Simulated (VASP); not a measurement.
All values below come from vdW-DF-cx, VASP's PBE PAW potentials (set 64) (plane waves; VASP).

The input files of a VASP run:

### INCAR
```
! general
SYSTEM    =  TlBr
PREC      =  Accurate
ENCUT     =  520
LREAL     =  .FALSE.
LASPH     =  .TRUE.

! electronic loop
EDIFF     =  1E-7
NELM      =  100
ALGO      =  Normal
LMAXMIX   =  4

! smearing
ISMEAR    =  -5

! functional
GGA       =  CX
LUSE_VDW  =  .TRUE.
AGGAC     =  0.0

! ions
ISIF      =  2

! output
LWAVE     =  .FALSE.
LCHARG    =  .TRUE.
LORBIT    =  11
NEDOS     =  601
```

File POSCAR:
```
TlBr
7.8611640
  0.5000000123   0.0000000000   0.0000000000
  0.0000000000   0.5000000123   0.0000000000
  0.0000000000   0.0000000000   0.5000000123
Tl Br
1 1
Direct
  0.0000000000   0.0000000000   0.0000000000
  0.5000000000   0.5000000000   0.5000000000
```

**KPOINTS**
```
Automatic mesh
0
Gamma
8 8 8
0 0 0
```

POTCAR, in this order: Tl_d Br (PBE.64 set). Program: vasp_std.

Output

OSZICAR:
```
       N       E                     dE             d eps       ncg     rms          rms(c)
DAV:   1     0.104110665906E+03    0.10411E+03   -0.99061E+03  1012   0.124E+03
DAV:   2     0.295501160815E+01   -0.10116E+03   -0.99102E+02  1166   0.251E+02
DAV:   3    -0.103633297391E+01   -0.39913E+01   -0.39818E+01  1112   0.442E+01
DAV:   4    -0.105937592219E+01   -0.23043E-01   -0.23040E-01  1178   0.404E+00
DAV:   5    -0.105957165976E+01   -0.19574E-03   -0.19574E-03  1094   0.373E-01    0.291E+00
DAV:   6    -0.855081018573E+00    0.20449E+00   -0.37446E-01  1128   0.359E+00    0.172E+00
DAV:   7    -0.837001355582E+00    0.18080E-01   -0.11968E-01   998   0.179E+00    0.890E-01
DAV:   8    -0.838233313373E+00   -0.12320E-02   -0.15019E-02  1064   0.941E-01    0.135E-01
DAV:   9    -0.838076286528E+00    0.15703E-03   -0.10235E-03  1142   0.209E-01    0.620E-02
DAV:  10    -0.838213225946E+00   -0.13694E-03   -0.31811E-04  1016   0.108E-01    0.166E-02
DAV:  11    -0.838212672207E+00    0.55374E-06   -0.33428E-05  1082   0.453E-02    0.552E-03
DAV:  12    -0.838213405173E+00   -0.73297E-06   -0.29076E-06  1070   0.118E-02    0.164E-03
DAV:  13    -0.838213498480E+00   -0.93307E-07   -0.18506E-07  1078   0.329E-03
   1 F= -.83821350E+00 E0= -.83821350E+00  d E =0.000000E+00
```

### OUTCAR
```
------------------------ aborting loop because EDIFF is reached ----------------------------------------
  FORCE on cell =-STRESS in cart. coord.  units (eV):
  Direction    XX          YY          ZZ          XY          YZ          ZX
  --------------------------------------------------------------------------------------
  Total       -0.0198208     -0.0198208     -0.0198208      0.0000000     -0.0000000      0.0000000
  in kB       -0.5229500     -0.5229500     -0.5229500      0.0000000     -0.0000000      0.0000000
  external PRESSURE =      -0.5229500 kB  Pullay stress =       0.0000000 kB
  volume of cell :       60.73
      direct lattice vectors                 reciprocal lattice vectors
     3.930582097  0.000000000  0.000000000     0.254415243  0.000000000  0.000000000
     0.000000000  3.930582097  0.000000000     0.000000000  0.254415243  0.000000000
     0.000000000  0.000000000  3.930582097     0.000000000  0.000000000  0.254415243
  FREE ENERGIE OF THE ION-ELECTRON SYSTEM (eV)
  ---------------------------------------------------
  free  energy   TOTEN  =        -0.8382134985 eV

  energy  without entropy=       -0.8382134985  energy(sigma->0) =       -0.83821350

 total charge

# of ion       s       p       d       tot
------------------------------------------
    1        1.302   0.143   9.664  11.108
    2        1.622   3.215   0.008   4.845
--------------------------------------------------
tot          2.923   3.358   9.672  15.953
```
(Selected blocks of OUTCAR.)

**OUTCAR**
```
 val. band max:        2.6740169068   @ k =   0.5000   0.0000   0.0000

 cond. band min:       4.4045282410   @ k =   0.5000   0.0000   0.0000


 Fermi energy:         2.7022199203

 k-point     1 :       0.0000    0.0000    0.0000
  band No.  band energies     occupation
      1     -11.2665      2.00000
      2      -7.4712      2.00000
      3      -7.4712      2.00000
      4      -7.2713      2.00000
      5      -7.2713      2.00000
      6      -7.2713      2.00000
      7      -2.1216      2.00000
      8       1.2247      2.00000
      9       1.2247      2.00000
     10       1.2247      2.00000
     11       9.5877      0.00000
     12       9.5877      0.00000
     13       9.9782      0.00000
     14       9.9782      0.00000

 k-point     2 :       0.1250    0.0000    0.0000
  band No.  band energies     occupation
      1     -11.2293      2.00000
      2      -7.4694      2.00000
      3      -7.4495      2.00000
      4      -7.2818      2.00000
      5      -7.2818      2.00000
      6      -7.2704      2.00000
      7      -2.2789      2.00000
      8       1.2975      2.00000
      9       1.2975      2.00000
     10       1.3242      2.00000
     11       8.4494      0.00000
     12       9.6824      0.00000
     13       9.7359      0.00000
     14       9.7359      0.00000

 k-point     3 :       0.2500    0.0000    0.0000
  band No.  band energies     occupation
      1     -11.1363      2.00000
      2      -7.4651      2.00000
      3      -7.3984      2.00000
      4      -7.3068      2.00000
      5      -7.3068      2.00000
      6      -7.2682      2.00000
      7      -2.6451      2.00000
      8       1.4830      2.00000
      9       1.4830      2.00000
     10       1.6546      2.00000
     11       6.7402      0.00000
     12       9.1619      0.00000
     13       9.1619      0.00000
     14       9.9520      0.00000

 k-point     4 :       0.3750    0.0000    0.0000
  band No.  band energies     occupation
...
```

Unless said otherwise, spin-orbit coupling is left out, though it shifts the bands of the heavy elements here.

The compound is TlBr in the CsCl type structure. It was relaxed first.
